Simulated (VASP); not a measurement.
**LaSb in VASP 6.6.1, single-point calculation**

INCAR

```
LASPH = .TRUE.
ISIF = 2
ISMEAR = -1
SIGMA = 0.02
IBRION = -1
NBANDS = 15
NSW = 0
LWAVE = .FALSE.
PREC = Accurate
GGA = PE
NELM = 120
LCHARG = .FALSE.
LREAL = .FALSE.
EDIFF = 0.0001
NELMDL = 0
ENCUT = 520
```

KPOINTS

```
KPOINTS created by Atomic Simulation Environment
0
Gamma
6 6 6
0 0 0
```

POSCAR

```
La Sb
 1.0000000000000000
     0.0000000000000000    3.2813904468896595    3.2813904468896595
     3.2813904468896595    0.0000000000000000    3.2813904468896595
     3.2813904468896595    3.2813904468896595    0.0000000000000000
 La  Sb
   1   1
Cartesian
  0.0000000000000000  0.0000000000000000 -0.0000000000000000
  3.2813904468896595  3.2813904468896595  3.2813904468896595
```

The recommended PBE PAW datasets give the neutral cell 16 valence electrons.

Command

```
mpirun -np 1 vasp_std
```

OSZICAR

```
N       E                     dE             d eps       ncg     rms          rms(c)
DAV:   1     0.133854790409E+03    0.13385E+03   -0.54945E+03   480   0.126E+03
DAV:   2     0.259618234162E+01   -0.13126E+03   -0.12134E+03   624   0.188E+02
DAV:   3    -0.106820115097E+02   -0.13278E+02   -0.12970E+02   684   0.993E+01
DAV:   4    -0.115981057999E+02   -0.91609E+00   -0.91406E+00   853   0.209E+01
DAV:   5    -0.116201529495E+02   -0.22047E-01   -0.21998E-01   613   0.321E+00    0.343E+00
DAV:   6    -0.115608365358E+02    0.59316E-01   -0.21389E-01   741   0.243E+00    0.223E+00
DAV:   7    -0.115696339626E+02   -0.87974E-02   -0.10381E-01   730   0.220E+00    0.728E-01
DAV:   8    -0.115753675368E+02   -0.57336E-02   -0.14644E-02   870   0.991E-01    0.177E-01
DAV:   9    -0.115751048215E+02    0.26272E-03   -0.21801E-03   711   0.244E-01    0.767E-02
DAV:  10    -0.115750880186E+02    0.16803E-04   -0.19267E-04   656   0.129E-01
   1 F= -.11575088E+02 E0= -.11575067E+02  d E =-.414297E-04
```

From OUTCAR

```
k-points           NKPTS =     16   k-points in BZ     NKDIM =     16   number of bands    NBANDS=     15

   NELECT =      16.0000    total number of electrons

   dimension x,y,z NGX =    36 NGY =   36 NGZ =   36
   dimension x,y,z NGXF=    72 NGYF=   72 NGZF=   72

  energy-cutoff  :      520.00
  volume of cell :       70.66
      direct lattice vectors                 reciprocal lattice vectors
     0.000000000  3.281390447  3.281390447    -0.152374430  0.152374430  0.152374430
     3.281390447  0.000000000  3.281390447     0.152374430 -0.152374430  0.152374430
     3.281390447  3.281390447  0.000000000     0.152374430  0.152374430 -0.152374430

 k-points in reciprocal lattice and weights: KPOINTS created by Atomic Simulation Env
   0.00000000  0.00000000  0.00000000       0.005
   0.16666667  0.00000000  0.00000000       0.037
   0.33333333  0.00000000  0.00000000       0.037
   0.50000000  0.00000000  0.00000000       0.019
   0.16666667  0.16666667  0.00000000       0.028
   0.33333333  0.16666667  0.00000000       0.111
   0.50000000  0.16666667  0.00000000       0.111
  -0.33333333  0.16666667  0.00000000       0.111
   ...

 E-fermi :   6.3406

 k-point     1 :       0.0000    0.0000    0.0000
  band No.  band energies     occupation
      1     -26.2570      2.00000
      2      -9.8654      2.00000
      3      -9.8654      2.00000
      4      -9.8654      2.00000
      5      -2.4468      2.00000
      6       6.5875      0.00001
      7       6.5875      0.00001
      8       6.5875      0.00001
      9       7.6748      0.00000
     10       7.6748      0.00000
     11       7.6748      0.00000
     12       8.2735      0.00000
     13       8.3193      0.00000
     14       8.3194      0.00000
     15       8.6171      0.00000

 k-point     2 :       0.1667    0.0000    0.0000
  band No.  band energies     occupation
      1     -26.2532      2.00000
      2      -9.9424      2.00000
      3      -9.8686      2.00000
      4      -9.8686      2.00000
      5      -2.1825      2.00000
      6       5.4150      2.00000
      7       5.8884      2.00000
      8       5.8884      2.00000
      9       7.7325      0.00000
     10       7.9388      0.00000
     11       7.9388      0.00000
     12       8.4550      0.00000
     13       8.4759      0.00000
     14       8.4759      0.00000
     15       8.6197      0.00000

 k-point     3 :       0.3333    0.0000    0.0000
  band No.  band energies     occupation
      1     -26.2457      2.00000
      2     -10.0884      2.00000
      3      -9.8748      2.00000
      4      -9.8748      2.00000
      5      -1.5884      2.00000
      6       3.9088      2.00000
      7       5.1006      2.00000
      8       5.1006      2.00000
      9       7.9436      0.00000
     10       8.2887      0.00000
     11       8.2887      0.00000
     12       8.5267      0.00000
     13       8.5267      0.00000
     14       8.5672      0.00000
     15       8.6249      0.00000

 ...

  Total       -0.1358162     -0.1358162     -0.1358162      0.0000000     -0.0000000      0.0000000
  in kB       -3.0793466     -3.0793466     -3.0793466      0.0000000     -0.0000000      0.0000000
  external PRESSURE =      -3.0793466 kB  Pullay stress =       0.0000000 kB

 POSITION                                       TOTAL-FORCE (eV/Angst)
 -----------------------------------------------------------------------------------
      0.00000      0.00000      0.00000         0.000000      0.000000     -0.000000
      3.28139      3.28139      3.28139        -0.000000      0.000000      0.000000
 -----------------------------------------------------------------------------------
    total drift:                                0.000000      0.000000      0.000000

  FREE ENERGIE OF THE ION-ELECTRON SYSTEM (eV)
  ---------------------------------------------------
  free  energy   TOTEN  =       -11.5750880186 eV

  energy  without entropy=      -11.5750465889  energy(sigma->0) =      -11.57506730
```

It converged. Results: gap between bands v and c on the k mesh -0.38 eV (bands overlap: a metal); least direct gap on the k mesh 0.11 eV; pressure -0.3 GPa. Band v is the last that the valence electrons fill when counted band by band, and c is the next.

On sound settings PBE gives a gap of -0.38 eV on its mesh and a pressure of -0.3 GPa for the intended cell.

The run took about 25 s on one core of a shared host (Intel Xeon Platinum 8488C) and held 0.2 GiB at most.
